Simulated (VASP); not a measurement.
Level: PBE0 hybrid, VASP's PBE PAW potentials (set 64) (plane waves; VASP).

A VASP calculation is set up with these files.

### POSCAR
```
EuS
1.0
  0.0000000000   2.8470830168   2.8470830168
  2.8470830168   0.0000000000   2.8470830168
  2.8470830168   2.8470830168   0.0000000000
Eu S
1 1
Direct
  0.0000000000   0.0000000000   0.0000000000
  0.5000000000   0.5000000000   0.5000000000
```

### KPOINTS
```
Automatic mesh
0
Gamma
6 6 6
0 0 0
```

### INCAR
```
SYSTEM = EuS
PREC = Accurate; ENCUT = 520; LREAL = .FALSE.
LASPH = .TRUE.; ISYM = 3
EDIFF = 1E-6; NELM = 60; ALGO = Normal
LMAXMIX = 6
ISMEAR = 0; SIGMA = 0.05
GGA = PE; LHFCALC = .TRUE.; AEXX = 0.25
HFRCUT = -1; PRECFOCK = Fast
ISIF = 2
LWAVE = .FALSE.; LCHARG = .FALSE.
```

POTCAR, in this order: Eu_2 S (PBE.64 set). Program: vasp_std. Read from the step before: WAVECAR.

What will the output report for the number of irreducible k-points (NKPTS), largest plane-wave count, number of space-group operations, FFT grid (NGX, NGY, NGZ)?

```
Property                                      Result
--------------------------------------  ------------
number of irreducible k-points (NKPTS)            16
largest plane-wave count                        1260
number of space-group operations                  48
FFT grid (NGX, NGY, NGZ)                30 × 30 × 30
```

The compound is EuS in the rock salt structure. This cell is one point of a volume scan, at 0.91 of the reference volume. The cell's shape comes from a PBE relaxation. The 4f electrons are frozen in the core of the lanthanide potential, so 4f levels, which can set the real gap, and their magnetism are missing.
